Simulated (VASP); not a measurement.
A run of VASP 6.6.1 is set up as follows.

INCAR

```
PREC = Accurate ; ENCUT = 520
EDIFF = 1E-6 ; ISMEAR = 0
SIGMA = 0.1 ; LREAL = False
LASPH = True ; NELM = 100
ALGO = Fast ; ISIF = 2
LWAVE = False ; LCHARG = True
GGA = PE ; LELF = True
LVHAR = True ; NBANDS = 35
```

KPOINTS

```
Automatic mesh
0
Gamma
  12 12 12
```

File POSCAR:

```
BaZn2O3
1.0
    5.5462345322      0.0000000000      0.0000000000
   -2.7731172661      4.8031800002      0.0000000000
    0.0000000000      0.0000000000      2.9433556011
Ba Zn O
1 2 3
Direct
    0.0000000000      0.0000000000      0.0000000000
    0.3333333333      0.6666666667      0.0000000000
    0.6666666667      0.3333333333      0.0000000000
    0.5000000000      0.0000000000      0.5000000000
    0.0000000000      0.5000000000      0.5000000000
    0.5000000000      0.5000000000      0.5000000000
```

Potentials or basis: VASP PAW PBE potentials, release 64 (Ba_sv, Zn, O).

The run is started by

```console
$ cat potpaw_PBE.64/Ba_sv/POTCAR potpaw_PBE.64/Zn/POTCAR potpaw_PBE.64/O/POTCAR > POTCAR
$ mpirun -np 1 vasp_std > vasp.out
```

Estimate the pressure.

1.6 GPa.

Predict the band gap on the k mesh.

none (metal or under the smearing width).

Stress tensor (GPa, compression positive):
```
1.28 0.00 0.00
0.00 1.28 0.00
0.00 0.00 2.34
```

The run has no spin-orbit coupling, so splittings on Ba are missing.

Cost: the PBE single point behind this (6 atoms in its input) took 7 min (wall time) on one MPI rank of Intel Xeon Platinum 8488C (Sapphire Rapids). The host was shared, so the time is rough.
